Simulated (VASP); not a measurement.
Computed with LDA (Ceperley-Alder, Perdew-Zunger), VASP's LDA PAW potentials (set 64) (plane waves; VASP).

Input for VASP

INCAR:
```
! general
SYSTEM   =  Mg3Sb2
PREC     =  Accurate
ENCUT    =  400
LREAL    =  .FALSE.
LASPH    =  .TRUE.
ICHARG   =  11

! electronic loop
EDIFF    =  1E-7
NELM     =  100
ALGO     =  Normal
LMAXMIX  =  4

! smearing
ISMEAR   =  0
SIGMA    =  0.05

! output
LWAVE    =  .FALSE.
LCHARG   =  .FALSE.
LORBIT   =  11
```

### KPOINTS
```
k-points along high-symmetry lines
10
Line-mode
Reciprocal
  0.000000   0.000000   0.000000 ! GAMMA
  0.500000  -0.000000   0.000000 ! M

  0.500000  -0.000000   0.000000 ! M
  0.333333   0.333333   0.000000 ! K

  0.333333   0.333333   0.000000 ! K
  0.000000   0.000000   0.000000 ! GAMMA

  0.000000   0.000000   0.000000 ! GAMMA
  0.000000   0.000000   0.500000 ! A

  0.000000   0.000000   0.500000 ! A
  0.500000  -0.000000   0.500000 ! L

  0.500000  -0.000000   0.500000 ! L
  0.333333   0.333333   0.500000 ! H

  0.333333   0.333333   0.500000 ! H
  0.000000   0.000000   0.500000 ! A

  0.500000  -0.000000   0.500000 ! L
  0.500000  -0.000000   0.000000 ! M

  0.333333   0.333333   0.500000 ! H
  0.333333   0.333333   0.000000 ! K
```

**POSCAR**
```
Mg3Sb2
7.1036890
  0.3169331863  -0.5489444029   0.0000000000
  0.3169331863   0.5489444029   0.0000000000
  0.0000000000   0.0000000000   0.9999999831
Mg Sb
3 2
Cartesian
  0.6338663727   0.0000000000   0.0000000000
  0.3169331863   0.1829818336   0.6326640102
  0.3169331863  -0.1829818336   0.3673359729
  0.3169331863   0.1829818336   0.2241332824
  0.3169331863  -0.1829818336   0.7758667007
```

POTCAR, in this order: Mg Sb (LDA.64 set). Program: vasp_std. Read from the step before: CHGCAR.

The resulting files:

File OSZICAR:
```
       N       E                     dE             d eps       ncg     rms          rms(c)
DAV:   1     0.413145462361E+02    0.41315E+02   -0.45009E+03  2160   0.811E+02
DAV:   2    -0.122476333433E+02   -0.53562E+02   -0.49397E+02  2632   0.129E+02
DAV:   3    -0.159374355037E+02   -0.36898E+01   -0.33721E+01  2876   0.344E+01
DAV:   4    -0.160277023176E+02   -0.90267E-01   -0.87600E-01  2560   0.492E+00
DAV:   5    -0.160289136662E+02   -0.12113E-02   -0.12112E-02  2548   0.739E-01
DAV:   6    -0.160289413790E+02   -0.27713E-04   -0.27712E-04  2592   0.106E-01
DAV:   7    -0.160289423084E+02   -0.92932E-06   -0.92992E-06  2536   0.190E-02
DAV:   8    -0.160289423429E+02   -0.34572E-07   -0.33913E-07  2484   0.326E-03
   1 F= -.16028942E+02 E0= -.16028811E+02  d E =-.263550E-03
```

### OUTCAR
```
 val. band max:        4.7815111616   @ k =   0.0000   0.0000   0.0000

 cond. band min:       4.9240027520   @ k =   0.3333   0.3333   0.0000



 k-point     1 :       0.0000    0.0000    0.0000
  band No.  band energies     occupation
      1      -5.8559      2.00000
      2      -4.4923      2.00000
      3      -0.4029      2.00000
      4       3.5818      2.00000
      5       3.5818      2.00000
      6       4.3263      2.00000
      7       4.3263      2.00000
      8       4.7815      1.95575
      9       5.9733      0.00000
     10       5.9859      0.00000
     11       7.7916      0.00000
     12       7.7917      0.00000

 k-point     2 :       0.0556    0.0000    0.0000
  band No.  band energies     occupation
      1      -5.8332      2.00000
      2      -4.4786      2.00000
      3      -0.3752      2.00000
      4       3.3274      2.00000
      5       3.5067      2.00000
      6       4.0795      2.00000
      7       4.3370      2.00000
      8       4.7507      1.99607
      9       6.1879      0.00000
     10       6.2502      0.00000
     11       7.6019      0.00000
     12       7.8398      0.00000

 k-point     3 :       0.1111    0.0000    0.0000
  band No.  band energies     occupation
      1      -5.7655      2.00000
      2      -4.4389      2.00000
      3      -0.2922      2.00000
      4       2.7669      2.00000
      5       3.3260      2.00000
      6       3.5724      2.00000
      7       4.3345      2.00000
      8       4.6524      2.00000
      9       6.5393      0.00000
     10       6.7122      0.00000
     11       7.4010      0.00000
     12       7.9793      0.00000

 k-point     4 :       0.1667    0.0000    0.0000
  band No.  band energies     occupation
      1      -5.6552      2.00000
      2      -4.3781      2.00000
      3      -0.1555      2.00000
      4       2.1288      2.00000
      5       3.0094      2.00000
      6       3.1063      2.00000
      7       4.2839      2.00000
...
```

The density is held fixed in this step, so its total energy and stress have no physical meaning. Unless said otherwise, spin-orbit coupling is left out, though it shifts the bands of the heavy elements here.

The compound is Mg3Sb2 in the a-la2o3 structure. It was relaxed first.
